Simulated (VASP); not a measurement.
A cell of TiS2 (1T layered) near equilibrium:

```yaml
crystal:
  lattice:
    - [1.70361, -2.95074, 0.00000]
    - [1.70361, 2.95074, 0.00000]
    - [0.00000, 0.00000, 6.14557]
  atoms:
    - { symbol: Ti, position: [0.00000, 0.00000, 0.00000] }
    - { symbol: S, position: [0.33333, 0.66667, 0.23177] }
    - { symbol: S, position: [0.66667, 0.33333, 0.76823] }
```

These are PBE GGA, VASP's PBE PAW potentials (set 64) (plane waves; VASP 6.6.1) values and carry that method's errors.

Without a dispersion term in the relaxation, distances and binding between the weakly bound layers, chains or molecules are unreliable, and so is what depends on them.

```json
[
 {"run": "as it is", "ΔE (meV/atom)": "0.0", "σxx": "0.10", "σyy": "0.10", "σzz": "0.11", "largest shear component, with its sign (GPa)": "0.00"},
 {"run": "after one change", "ΔE (meV/atom)": "53.1", "σxx": "9.99", "σyy": "9.99", "σzz": "9.69", "largest shear component, with its sign (GPa)": "0.00"}
]
```
Stress is in GPa, positive when the cell is compressed.

Q: What was changed between the two runs?
A) uniaxial strain of +3.0 % along z with the ions relaxed
B) isotropic strain of +1.0 %
C) isotropic strain of -3.0 %

A: C, isotropic strain of -3.0 %

The compound is TiS2 in the 1T layered structure. The ions were held at their fractional positions under the strain, so the S–Ti–S layers themselves were squeezed along z, not only the soft gaps between them. With the ions relaxed, σzz would be smaller.
